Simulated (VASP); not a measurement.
Input of a VASP 6.6.1 run:

Contents of INCAR:

```
PREC = Accurate ; ENCUT = 520
EDIFF = 1E-6 ; ISMEAR = -1
SIGMA = 0.0228 ; LREAL = Auto
LASPH = T ; NELM = 80
ALGO = Fast ; ISIF = 2
LWAVE = F ; LCHARG = F
GGA = RE ; NBANDS = 69
```

KPOINTS

```
Automatic mesh
0
Gamma
  4 4 2
```

Contents of POSCAR:

```
CsK2PbS2O4F5
1.0
    5.2243060000      0.0513610000      0.0160310000
    0.0464160000      4.7863640000      0.0007290000
    0.0376500000      0.0018940000     12.3301740000
O K F S Cs Pb
4 2 5 2 1 1
Direct
    0.7063570000      0.9341020000      0.1113140000
    0.2114130000      0.9975040000      0.4699030000
    0.6427320000      0.9836800000      0.4723060000
    0.1381810000      0.9365780000      0.1067320000
    0.9221170000      0.4782090000      0.4585910000
    0.4216540000      0.4483910000      0.1242050000
    0.9307300000      0.2899590000      0.2190060000
    0.4268640000      0.6351350000      0.3569500000
    0.8662820000      0.4614700000      0.8608350000
    0.3644970000      0.9610770000      0.8629500000
    0.3694640000      0.4578890000      0.6832410000
    0.9306750000      0.9587150000      0.1894320000
    0.4196760000      0.9610130000      0.3869660000
    0.8718480000      0.9637280000      0.6815780000
    0.3720960000      0.4647990000      0.8631520000
```

Potentials or basis: VASP PAW PBE potentials, release 64 (O, K_sv, F, S, Cs_sv, Pb_d).

Launch:

```console
$ cat potpaw_PBE.64/O/POTCAR potpaw_PBE.64/K_sv/POTCAR potpaw_PBE.64/F/POTCAR potpaw_PBE.64/S/POTCAR potpaw_PBE.64/Cs_sv/POTCAR potpaw_PBE.64/Pb_d/POTCAR > POTCAR
$ mpirun -np 1 vasp_std > vasp.out
```

Task: Predict the pressure.

Result: 2.6 GPa.

Task: Predict the largest force.

Result: 6.388 eV/Å.

Task: Estimate the band gap on the k mesh.

Result: 2.87 eV, indirect (least direct gap 2.92 eV).

Forces in eV/Å, atoms in the order of the input:
```
O   -0.479  0.339  2.508
O   -1.537 -0.488 -1.680
O   -0.183 -0.514 -3.222
O    1.705  0.139  1.428
K    0.043 -0.029 -0.090
K    0.175 -0.073  0.085
F   -0.088  2.652  0.757
F   -0.071 -2.627 -0.447
F   -0.057  0.003 -0.442
F    0.051  0.032 -0.480
F   -0.040  0.056 -0.105
S   -1.237 -3.101 -4.285
S    1.729  3.609  4.979
Cs   0.072  0.032  1.119
Pb  -0.083 -0.031 -0.125
```

Caveat: the PAW data sets were made with another functional, which shifts forces and pressure a little; spin-orbit coupling is left out, which as a rule narrows the gap of such compounds by several tenths of an eV.

The revPBE single point behind this (15 atoms in its input) needed 11 min of wall time on one MPI rank of Intel Xeon Platinum 8488C (Sapphire Rapids). The host was shared with other jobs, which can slow a run.
